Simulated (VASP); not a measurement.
## From an unnamed-code input to VASP: MgCl2 (strained fluorite)

Unnamed-code input

```yaml
crystal:
  lattice:
    - [0.0, 3.1663960287, 3.088819326]
    - [3.1663960287, 0.0, 3.088819326]
    - [3.1663960287, 3.1663960287, 0.0]
  atoms:
    - { symbol: Mg, position: [0.0, 0.0, 0.0] }
    - { symbol: Cl, position: [0.25, 0.25, 0.25] }
    - { symbol: Cl, position: [0.75, 0.75, 0.75] }
kpoints:
  mp_grid: { grid: [8, 8, 8] }
  band_path:
    path:
      - [0.0, 0.0, 0.0]
      - [0.5, 0.0, 0.5]
      - [0.625, 0.25, 0.625]
      - [0.375, 0.375, 0.75]
      - [0.5, 0.5, 0.5]
      - [0.5, 0.25, 0.75]
    npoints: 1
hamiltonian:
  xc: r2scan
scf:
  occupations: { method: fixed }
  n_extra_bands: 4
output:
  forces: true
  stress: true
  eigenvalues: true
```

Q: Write VASP inputs for this cell and level of theory.

A: 

INCAR

```
NELM = 120
PREC = Accurate
NSW = 0
EDIFF = 1E-7
ISIF = 2
IBRION = -1
METAGGA = R2SCAN
SIGMA = 0.01
ISMEAR = 0
LCHARG = .FALSE.
LASPH = .TRUE.
LWAVE = .FALSE.
ALGO = Normal
ENCUT = 520
NBANDS = 15
LREAL = .FALSE.
```

KPOINTS

```
KPOINTS created by Atomic Simulation Environment
0
Gamma
8 8 8
0 0 0
```

KPOINTS_OPT

```
special points
6
Reciprocal
0.0000000000 0.0000000000 0.0000000000 1
0.5000000000 0.0000000000 0.5000000000 1
0.6250000000 0.2500000000 0.6250000000 1
0.3750000000 0.3750000000 0.7500000000 1
0.5000000000 0.5000000000 0.5000000000 1
0.5000000000 0.2500000000 0.7500000000 1
```

POSCAR

```
Mg Cl
 1.0000000000000000
     0.0000000000000000    3.1663960286999999    3.0888193259999999
     3.1663960286999999    0.0000000000000000    3.0888193259999999
     3.1663960286999999    3.1663960286999999    0.0000000000000000
 Mg  Cl
   1   2
Cartesian
  0.0000000000000000  0.0000000000000000  0.0000000000000000
  1.5831980143500000  1.5831980143500000  1.5444096629999999
  4.7495940430500010  4.7495940430500010  4.6332289890000000
```

VASP ran with the recommended PBE PAW datasets (16 valence electrons in the cell). Other inputs would serve too.

|  | unnamed code | VASP |
| --- | --- | --- |
| gap between bands v and c | 4.11 eV | 4.07 eV |
| least direct gap | 4.12 eV | 4.11 eV |
| pressure | 1.4 GPa | 1.0 GPa |

Datasets and cutoffs are each program's own. VASP's cell holds 16 valence electrons and the unnamed code's 24. The unnamed code's stress includes a Pulay correction; VASP's doesn't.

The r2SCAN single point behind this (3 atoms in its input) took 92 s of wall time on one MPI rank of Intel Xeon 6975P-C. The command was `mpirun -np 1 vasp_std`. The host was shared with other jobs.
